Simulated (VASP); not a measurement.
# CoGe (R-3m) in VASP: a series of runs

CoGe is run at these levels: r2SCAN; tasks: single point.

Program: VASP 6.6.1. These are calculated values, not measurements. Logs are shortened: lines on timing, memory, paths and dates and some standing lists are left out, and cuts for length are marked.

## 1. The cell of the first run

The structure is trigonal, space group R-3m (No. 166). The conventional cell has a = 2.791 Å, b = 2.791 Å, c = 11.141 Å, α = 90.00°, β = 90.00°, γ = 120.00°. Co (site symmetry -3m) has 6 Ge at 2.46 Å and 6 Co at 2.79 Å within 3.2 Å. Ge (site symmetry -3m) has 6 Co at 2.46 Å and 6 Ge at 2.79 Å within 3.2 Å.

## 2. Single point, r2SCAN, collinear spin, ferromagnetic start

Contents of POSCAR:

```
CoGe
1.0
   -1.4863319303     -1.4863319303     -3.4596403232
   -1.4863319303     -3.4596403232     -1.4863319303
   -3.4596403232     -1.4863319303     -1.4863319303
Co Ge
1 1
Direct
    0.0000000000      0.0000000000      0.0000000000
    0.5000000000      0.5000000000      0.5000000000
```

Contents of INCAR.step1:

```
SYSTEM = CoGe
PREC     = Accurate       ! precision mode
ENCUT    = 520            ! plane-wave cutoff, eV
ISMEAR   = 0              ! smearing method
SIGMA    = 0.1            ! smearing width, eV
LREAL    = .FALSE.        ! projectors in reciprocal space
LASPH    = .TRUE.         ! aspherical terms in the spheres
NELM     = 150            ! most SCF steps
ISPIN    = 2              ! spin polarisation
MAGMOM   = 0.52 -0.03     ! initial moments
NUPDOWN  = 0.38           ! fixed moment
LMAXMIX  = 4              ! l up to which the mixer works
NBANDS   = 22             ! bands
GGA      = PE             ! functional
ALGO     = Normal         ! electronic algorithm
EDIFF    = 1E-4           ! SCF threshold, eV
LWAVE    = .TRUE.         ! write WAVECAR
LCHARG   = .FALSE.        ! write CHGCAR
KPAR     = 4
```

Contents of INCAR.step2:

```
SYSTEM = CoGe
PREC     = Accurate       ! precision mode
ENCUT    = 520            ! plane-wave cutoff, eV
EDIFF    = 1E-7           ! SCF threshold, eV
ISMEAR   = 0              ! smearing method
SIGMA    = 0.1            ! smearing width, eV
LREAL    = .FALSE.        ! projectors in reciprocal space
LASPH    = .TRUE.         ! aspherical terms in the spheres
NELM     = 150            ! most SCF steps
ALGO     = Normal         ! electronic algorithm
ISIF     = 2              ! what is computed and relaxed
LWAVE    = .FALSE.        ! write WAVECAR
LCHARG   = .TRUE.         ! write CHGCAR
ISPIN    = 2              ! spin polarisation
MAGMOM   = 0.52 -0.03     ! initial moments
LORBIT   = 11             ! projections on sites
NUPDOWN  = 0.38           ! fixed moment
LMAXMIX  = 4              ! l up to which the mixer works
METAGGA  = R2SCAN         ! meta-GGA
LMIXTAU  = .TRUE.       
LVHAR    = .TRUE.       
NBANDS   = 22             ! bands
ISTART   = 1            
KPAR     = 4
```

Contents of KPOINTS:

```
Automatic mesh
0
G
  18 18 18
  0 0 0
```

Potentials or basis: VASP PAW PBE potentials, release 64 (Co, Ge_d).

Run with:

```bash
$ cat potpaw_PBE.64/Co/POTCAR potpaw_PBE.64/Ge_d/POTCAR > POTCAR
$ cp INCAR.step1 INCAR
$ mpirun -np 4 vasp_std > vasp.out
$ cp INCAR.step2 INCAR
$ mpirun -np 4 vasp_std > vasp.out
```

OUTCAR:

```text
SYSTEM = CoGe
   PREC = Accurate
   ENCUT = 520
   EDIFF = 1E-7
   ISMEAR = 0
   LREAL = .FALSE.
   LASPH = .TRUE.
   NELM = 150
   ISIF = 2
   ISPIN = 2
   LORBIT = 11
   NUPDOWN = 0.38
   METAGGA = R2SCAN
   ISTART = 1

 ion  position               nearest neighbor table
   1  0.000  0.000  0.000-   2 2.46   2 2.46   2 2.46   2 2.46   2 2.46   2 2.46
   2  0.500  0.500  0.500-   1 2.46   1 2.46   1 2.46   1 2.46   1 2.46   1 2.46

  LATTYP: Found a trigonal (rhomboedric) cell.
 ALAT       =     4.0481448072
 COS(alpha) =     0.7623828146

  Lattice vectors:

 A1 = (  -1.4863319303,  -1.4863319303,  -3.4596403232)
 A2 = (  -1.4863319303,  -3.4596403232,  -1.4863319303)
 A3 = (  -3.4596403232,  -1.4863319303,  -1.4863319303)

Analysis of symmetry for initial positions (statically):
=====================================================================
 Subroutine PRICEL returns:
 Original cell was already a primitive cell.

 Routine SETGRP: Setting up the symmetry group for a
 trigonal (rhombohedral) supercell.

 Subroutine GETGRP returns: Found 12 space group operations
 (whereof 12 operations were pure point group operations)
 out of a pool of 12 trial point group operations.

The static configuration has the point symmetry D_3d.

Analysis of symmetry for dynamics (positions and initial velocities):
=====================================================================
 Subroutine PRICEL returns:
 Original cell was already a primitive cell.

 Routine SETGRP: Setting up the symmetry group for a
 trigonal (rhombohedral) supercell.

 Subroutine GETGRP returns: Found 12 space group operations
 (whereof 12 operations were pure point group operations)
 out of a pool of 12 trial point group operations.

The dynamic configuration has the point symmetry D_3d.

Analysis of structural, dynamic, and magnetic symmetry:
=====================================================================
 Subroutine PRICEL returns:
 Original cell was already a primitive cell.

 Routine SETGRP: Setting up the symmetry group for a
 trigonal (rhombohedral) supercell.

 Subroutine GETGRP returns: Found 12 space group operations
 (whereof 12 operations were pure point group operations)
 out of a pool of 12 trial point group operations.

The overall configuration has the point symmetry D_3d.

 Subroutine INISYM returns: Found 12 space group operations
 (whereof 12 operations are pure point group operations),
 and found     1 'primitive' translations

----------------------------------------------------------------------------------------

                                     Primitive cell

  volume of cell :      25.0470

  direct lattice vectors                    reciprocal lattice vectors
    -1.486331930 -1.486331930 -3.459640323     0.117099292  0.117099292 -0.389663869
    -1.486331930 -3.459640323 -1.486331930     0.117099292 -0.389663869  0.117099292
    -3.459640323 -1.486331930 -1.486331930    -0.389663869  0.117099292  0.117099292

  length of vectors
     4.048144807  4.048144807  4.048144807     0.423393929  0.423393929  0.423393929

  position of ions in fractional coordinates (direct lattice)
     0.000000000  0.000000000  0.000000000
     0.500000000  0.500000000  0.500000000

  ion indices of the primitive-cell ions
   primitive index   ion index
                 1           1
                 2           2

----------------------------------------------------------------------------------------

 KPOINTS: Automatic mesh

Automatic generation of k-mesh.
 Grid dimensions read from file:
 generate k-points for:   18   18   18

 Generating k-lattice:

  Cartesian coordinates                     Fractional coordinates (reciprocal lattice)
     0.006505516  0.006505516 -0.021647993     0.055555556 -0.000000000 -0.000000000
     0.006505516 -0.021647993  0.006505516    -0.000000000  0.055555556 -0.000000000
    -0.021647993  0.006505516  0.006505516    -0.000000000 -0.000000000  0.055555556

  Length of vectors
     0.023521885  0.023521885  0.023521885

  Shift w.r.t. Gamma in fractional coordinates (k-lattice)
     0.000000000  0.000000000  0.000000000

 Subroutine IBZKPT returns following result:
 ===========================================

 Found    580 irreducible k-points:

 Following reciprocal coordinates:
            Coordinates               Weight
  0.000000  0.000000  0.000000      1.000000
  0.055556 -0.000000 -0.000000      6.000000
  0.111111 -0.000000 -0.000000      6.000000
  0.166667 -0.000000 -0.000000      6.000000
  0.222222 -0.000000 -0.000000      6.000000
  0.277778  0.000000  0.000000      6.000000
[... 16 lines left out ...]
 -0.277778  0.055556  0.000000     12.000000
 -0.222222  0.055556  0.000000     12.000000
 [... further k-points ...]
   k-points           NKPTS =    580   k-points in BZ     NKDIM =    580   number of bands    NBANDS=     22
   number of dos      NEDOS =    301   number of ions     NIONS =      2
   total plane-waves  NPLWV =  27000
   dimension x,y,z NGX =    30 NGY =   30 NGZ =   30
   dimension x,y,z NGXF=    60 NGYF=   60 NGZF=   60
   ions per type =               1   1
   NGX,Y,Z   is equivalent  to a cutoff of  12.32, 12.32, 12.32 a.u.
   NGXF,Y,Z  is equivalent  to a cutoff of  24.64, 24.64, 24.64 a.u.
 SYSTEM =  CoGe
   PREC   = accura    normal or accurate (medium, high low for compatibility)
   ISTART =      1    job   : 0-new  1-cont  2-samecut
   ICHARG =      0    charge: 1-file 2-atom 10-const
   ISPIN  =      2    spin polarized calculation?
   LNONCOLLINEAR =      F non collinear calculations
   LSORBIT =      F    spin-orbit coupling
   LASPH  =      T    aspherical Exc in radial PAW
   ENCUT  =  520.0 eV  38.22 Ry    6.18 a.u.   7.53  7.53  7.53*2*pi/ulx,y,z
   NELM   =    150;   NELMIN=  2; NELMDL=  0     # of ELM steps
   EDIFF  = 0.1E-06   stopping-criterion for ELM
   LREAL  =      F    real-space projection
   EDIFFG = 0.1E-05   stopping-criterion for IOM
   NSW    =      0    number of steps for IOM
   IBRION =     -1    ionic relax: 0-MD 1-quasi-New 2-CG
   NFREE  =      0    steps in history (QN), initial steepest desc. (CG)
   ISIF   =      2    stress and relaxation
   ISYM   =      2    0-nonsym 1-usesym 2-fastsym
   POTIM  = 0.5000    time-step for ionic-motion
   TEBEG  =    0.0;   TEEND  =   0.0 temperature during run
   PSTRESS=    0.0 pullay stress
   NELECT =      23.0000    total number of electrons
   NUPDOWN=       0.3800    fix difference up-down
   EMIN   =  10.00;   EMAX   =-10.00  energy-range for DOS
   EFERMI =   0.00;   METHOD = LEGACY
   ISMEAR =     0;   SIGMA  =   0.10  broadening in eV -4-tet -1-fermi 0-gaus
   EFERMI_NEDOS =   21; number of points for ismear=-14 and -15
   IALGO  =     38    algorithm
   IMIX   =      4    mixing-type and parameters
     AMIX     =   0.40;   BMIX     =  1.00
     AMIX_MAG =   1.60;   BMIX_MAG =  1.00
  volume/ion in A,a.u.               =      12.52        84.51
  Fermi-wavevector in a.u.,A,eV,Ry     =   1.591226  3.006982 34.449966  2.532001
  Thomas-Fermi vector in A             =   2.689799
   LORBIT       =     11    0 simple, 1 ext, 2 COOP (PROOUT), +10 PAW based schemes
   METAGGA = R2SCAN    functional components
   LHFCALC =     F    Hartree Fock is set to
   AEXX    =    0.0000 exact exchange contribution
   IVDW    =     0    specifies the selected vdW correction
   LEPSILON=     F    determine dielectric tensor
   LRPA    =     F    only Hartree local field effects (RPA)
 spin polarized calculation
 Gauss-broadening in eV      SIGMA  =   0.10
  energy-cutoff  :      520.00
  volume of cell :       25.05
 maximum number of plane-waves:       692
   NGX = 15   NGY = 15   NGZ = 15

 number of electron      23.0000001 magnetization       0.3800000

 Free energy of the ion-electron system (eV)
  ---------------------------------------------------
  ext. energy  EPLUGINS =         0.00000000
  ---------------------------------------------------
  free energy    TOTEN  =       -26.77495715 eV

  energy without entropy =      -26.76797070  energy(sigma->0) =      -26.77146393

 E-fermi :  10.0605     XC(G=0): -14.3297

 val. band max:       10.0600038049   @ k =  -0.4444  -0.4444   0.1667
 cond. band min:       9.9211115629   @ k =  -0.3889   0.2222   0.1111
 fundamental gap:     -0.1388922419
 Fermi energy:         9.9206719551

 spin component 1

 k-point     1 :       0.0000    0.0000    0.0000
  band No.  band energies     occupation
      1     -15.6051      1.00000
      2     -15.6051      1.00000
      3     -15.5093      1.00000
      4     -15.4189      1.00000
      5     -15.4189      1.00000
      6      -4.4172      1.00000
[... 14 lines left out ...]
     21      30.6757      0.00000
     22      30.6757      0.00000
[... 552 lines left out ...]
  band No.  band energies     occupation
      1     -15.6286      1.00000
      2     -15.5236      1.00000
      3     -15.4669      1.00000
      4     -15.4422      1.00000
      5     -15.4295      1.00000
      6      -2.6302      1.00000
[... 14 lines left out ...]
     21      32.3920      0.00000
     22      35.7338      0.00000

 [... further k-points ...]

 spin component 2

 k-point     1 :       0.0000    0.0000    0.0000
  band No.  band energies     occupation
      1     -15.6122      1.00000
      2     -15.6122      1.00000
      3     -15.5190      1.00000
      4     -15.4256      1.00000
      5     -15.4256      1.00000
      6      -4.5180      1.00000
[... 14 lines left out ...]
     21      30.7812      0.00000
     22      30.7812      0.00000
[... 552 lines left out ...]
  band No.  band energies     occupation
      1     -15.6363      1.00000
      2     -15.5304      1.00000
      3     -15.4741      1.00000
      4     -15.4511      1.00000
      5     -15.4362      1.00000
      6      -2.7254      1.00000
[... 14 lines left out ...]
     21      32.4513      0.00000
     22      35.7309      0.00000

 [... further k-points ...]

------------------------ aborting loop because EDIFF is reached ----------------------------------------

  FORCE on cell =-STRESS in cart. coord.  units (eV):
  Direction    XX          YY          ZZ          XY          YZ          ZX
  --------------------------------------------------------------------------------------
  -------------------------------------------------------------------------------------
  Total       -0.3531811     -0.3531811     -0.3531811     -0.2114256     -0.2114256     -0.2114256
  in kB      -22.5918390    -22.5918390    -22.5918390    -13.5242014    -13.5242014    -13.5242014
  external PRESSURE =     -22.5918390 kB  Pullay stress =       0.0000000 kB

 VOLUME and BASIS-vectors are now :
 -----------------------------------------------------------------------------
  energy-cutoff  :      520.00
  volume of cell :       25.05
      direct lattice vectors                 reciprocal lattice vectors
    -1.486331930 -1.486331930 -3.459640323     0.117099292  0.117099292 -0.389663869
    -1.486331930 -3.459640323 -1.486331930     0.117099292 -0.389663869  0.117099292
    -3.459640323 -1.486331930 -1.486331930    -0.389663869  0.117099292  0.117099292

 POSITION                                       TOTAL-FORCE (eV/Angst)
 -----------------------------------------------------------------------------------
      0.00000      0.00000      0.00000         0.000000      0.000000     -0.000000
     -3.21615     -3.21615     -3.21615        -0.000000      0.000000      0.000000
 -----------------------------------------------------------------------------------
    total drift:                               -0.000000     -0.000000     -0.000000

  FREE ENERGIE OF THE ION-ELECTRON SYSTEM (eV)
  ---------------------------------------------------
  free  energy   TOTEN  =       -26.7749571479 eV

  energy  without entropy=      -26.7679707032  energy(sigma->0) =      -26.77146393

 total charge

# of ion       s       p       d       tot
------------------------------------------
    1        0.409   0.495   7.470   8.374
    2        1.104   1.249  10.123  12.477
--------------------------------------------------
tot          1.514   1.744  17.594  20.851

 magnetization (x)

# of ion       s       p       d       tot
------------------------------------------
    1       -0.004  -0.007   0.467   0.456
    2        0.001  -0.031  -0.008  -0.038
--------------------------------------------------
tot         -0.003  -0.038   0.459   0.417
```

It took 20 min on 4 MPI ranks of Oxide Virtual Turin-like, shared host; peak memory 0.56 GiB.

What came out:

```
Free energy                                           : -26.7750 eV
Pressure                                              : -2.3 GPa
Net moment                                            : 0.38 μB per cell
Site moments                                          : Co +0.46; Ge -0.04 μB
Valence electrons inside the program's atomic spheres : Co 8.37; Ge 12.48
```

Caveat: the PAW data sets were made with another functional, which shifts forces and pressure a little; the total moment is fixed, so each spin has its own Fermi level and the state may be an excited one.

(Part 1 of 2 ends here.)
